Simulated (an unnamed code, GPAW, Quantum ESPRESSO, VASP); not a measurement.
**Code comparison for Mn3Ge (Fm-3m, 4 atoms in the cell)**

Self-consistent single point, at a second geometry (lattice scaled by 0.98). First geometry:

```
CELL_PARAMETERS angstrom
      0.00000     2.88244     2.88244
      2.88244     0.00000     2.88244
      2.88244     2.88244     0.00000
ATOMIC_POSITIONS crystal
  Mn 0.25000 0.25000 0.25000
  Mn 0.75000 0.75000 0.75000
  Mn 0.50000 0.50000 0.50000
  Ge 0.00000 0.00000 0.00000
```
Moments meant for the start (each program seeds them in its own way; μB, in the order of the atoms Mn Mn Mn Ge): 4.0 4.0 4.0 0.0.

Shared settings, as the unnamed code writes them: kpoints.mp_grid.grid = 7 7 7; scf.occupations.method = fermi_dirac; scf.occupations.width = 0.1 eV. Potentials and cutoffs stand in the table.

```
code                                                                      model  ΔF from the first geometry (meV/atom)  pressure (GPa)  size of the net moment (μB/atom)   cutoff
----------------  -------------------------------------------------------------  -------------------------------------  --------------  --------------------------------  -------
unnamed                                     LDA (PW92), PAW files made with PBE                                  -54.3           -6.95                              0.32  default
Quantum ESPRESSO            LDA (PZ), GBRV 1.5 ultrasoft (LDA) pseudopotentials                                  -53.6           -6.75                              0.31    50 Ry
VASP                               LDA (PZ), VASP's LDA PAW potentials (set 64)                                  -56.1           -8.48                              0.34   300 eV
GPAW              LDA (Perdew-Wang 92), GPAW PAW datasets LDA (gpaw-data 1.0.1)                                  -51.7           -5.91                              0.33   850 eV
```

For VASP (by 1.4 GPa) the energy change implies a higher mean pressure, against the two pressures, than for the other programs: a sign of finite-basis (Pulay) stress.

On the unnamed code's run: the magnetic order is the one reached from the typed start; others were not searched systematically. The program warned that a starting moment was not kept.

The spread over the programs that give each value: ΔF from the first geometry within 4.4 meV/atom; pressure within 2.57 GPa; size of the net moment within 0.03 μB/atom.

The unnamed code's pressure is given at a fixed set of plane waves, as the other plane-wave codes print theirs; with its correction for the finite basis it is -6.67 GPa (the shift of 0.28 GPa shows how far the cutoff is from converged). The same LDA comes in different parametrisations, which differ slightly. In the pressure, VASP (by 1.63) lies more than 1 GPa from the median of the plane-wave programs.

VASP's run is marked for a possible Pulay error in its stress at this cutoff; no cutoff test was made.

The starting cell comes from a database of computed structures (which also holds hypothetical and non-ambient phases and stackings), without a prior relaxation at this level. For this run, on top of that: lattice scaled by 0.98.

Left out of this page: Elk, FLEUR and SIESTA (not drawn, or without a comparable value).

Keys are those of the unnamed code.
